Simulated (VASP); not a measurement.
Consider the following.

```xyz
6
Lattice="4.0780 0.0000 0.0000 0.0000 4.0780 0.0000 0.0000 0.0000 6.5570" Properties=species:S:1:pos:R:3 pbc="T T T"
Mn     0.0000     0.0000     0.0000
Mn     2.0390     2.0390     0.0000
Mn     2.0390     0.0000     1.8996
Mn     0.0000     2.0390     4.6574
Sb     2.0390     0.0000     4.7256
Sb     0.0000     2.0390     1.8314
```
Starting moments (μB, in the order of the record's atoms Mn Mn Mn Mn Sb Sb): 4.0 4.0 4.0 4.0 0.0 0.0.

Level of theory: PBEsol GGA, VASP's PBE PAW potentials (set 64) (plane waves; VASP). Numerical set-up: 300 eV cut-off, 3×3×2 Γ-centred mesh, Gaussian smearing of 0.10 eV, potentials Mn_pv Sb.

The moments were started parallel, and other spin orders were not tried in this run.

Problem. Give the spin-up energies of bands 29 to 42 at the high-symmetry points, in eV from the Fermi level.

Solution. 
```csv
band,Γ,X,M,Z,R,A
29,-2.00,-1.59,-2.19,-1.91,-1.59,-1.89
30,-1.55,-1.59,-2.19,-1.78,-1.59,-1.89
31,-1.55,-1.57,-2.15,-1.78,-1.56,-1.70
32,-1.36,-1.57,-2.15,-1.49,-1.56,-1.70
33,-1.02,-1.23,-1.48,-0.95,-1.25,-1.54
34,-1.02,-1.23,-1.48,-0.92,-1.25,-1.54
35,-0.98,-0.68,-1.13,-0.48,-1.16,-1.50
36,-0.92,-0.68,-1.13,-0.19,-1.16,-1.50
37,-0.12,-0.45,-1.00,-0.19,1.41,-1.00
38,0.10,-0.45,-1.00,-0.12,1.41,-1.00
39,1.77,1.96,-0.13,0.98,1.94,0.09
40,1.77,1.96,-0.13,0.98,1.94,0.09
41,1.80,3.59,1.20,2.37,2.43,3.86
42,3.27,3.59,1.20,3.13,2.43,3.86
```

Problem. Give the spin-down energies of bands 29 to 42 at the high-symmetry points, in eV from the Fermi level.

Solution. 
```tsv
band	Γ	X	M	Z	R	A
29	1.03	1.04	0.81	0.62	0.95	1.20
30	1.44	1.04	0.81	0.64	0.95	1.20
31	1.44	1.14	0.96	1.19	1.29	1.30
32	1.50	1.14	0.96	1.32	1.29	1.30
33	1.50	1.70	1.68	2.18	1.82	1.40
34	1.64	1.70	1.68	2.25	1.82	1.40
35	2.12	2.21	1.89	2.28	1.90	1.54
36	2.18	2.21	1.89	2.28	1.90	1.54
37	2.24	2.40	2.00	2.41	3.00	2.00
38	2.49	2.40	2.00	2.49	3.00	2.00
39	2.60	3.61	2.58	3.13	3.50	2.62
40	3.14	3.61	2.58	3.13	3.50	2.62
41	3.14	4.34	3.12	3.78	4.20	4.77
42	4.85	4.34	3.12	4.72	4.20	4.77
```

It has no gap at this level: it comes out as a metal or semimetal.

The structure comes from a measured Mn2Sb entry (P4/nmm) of the Crystallography Open Database, whose conditions weren't checked. The cell was not relaxed at this level. The k-mesh is coarse (spacing up to 0.51 per Å, 2π included), so the numbers may not be converged in it.
